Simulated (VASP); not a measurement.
PbS (rock salt) is relaxed at rising pressure, each step from the one before. Symmetry mostly holds the structure type, and other phases were not tried. The mesh follows the cell, and a change of mesh leaves a small step in the series.

Data:

```yaml
crystal:
  lattice:
    - [0.00000, 2.92277, 2.92277]
    - [2.92277, 0.00000, 2.92277]
    - [2.92277, 2.92277, 0.00000]
  atoms:
    - { symbol: Pb, position: [0.00000, 0.00000, 0.00000] }
    - { symbol: S, position: [0.50000, 0.50000, 0.50000] }
```

All values below come from LDA (Ceperley-Alder, Perdew-Zunger), VASP's LDA PAW potentials (set 64) (plane waves; VASP). Settings: 500 eV cut-off, Γ-centred meshes as listed, first-order Methfessel-Paxton smearing of 0.10 eV at 0 GPa and Gaussian smearing of 0.05 eV at all higher pressures, potentials Pb_d S.

```json
[
 {"P (GPa)": "0", "V (Å³/atom)": "24.97", "H − H(0) (eV/atom)": "0.000", "space group": "Fm-3m", "k-mesh": "11×11×11"},
 {"P (GPa)": "5", "V (Å³/atom)": "23.32", "H − H(0) (eV/atom)": "0.752", "space group": "Fm-3m", "k-mesh": "8×8×8"},
 {"P (GPa)": "10", "V (Å³/atom)": "22.14", "H − H(0) (eV/atom)": "1.461", "space group": "Fm-3m", "k-mesh": "8×8×8"},
 {"P (GPa)": "20", "V (Å³/atom)": "20.40", "H − H(0) (eV/atom)": "2.786", "space group": "Fm-3m", "k-mesh": "8×8×8"},
 {"P (GPa)": "30", "V (Å³/atom)": "19.15", "H − H(0) (eV/atom)": "4.024", "space group": "Fm-3m", "k-mesh": "9×9×9"},
 {"P (GPa)": "45", "V (Å³/atom)": "17.72", "H − H(0) (eV/atom)": "5.749", "space group": "Fm-3m", "k-mesh": "9×9×9"}
]
```

Pressures at which the relaxation failed are left out.
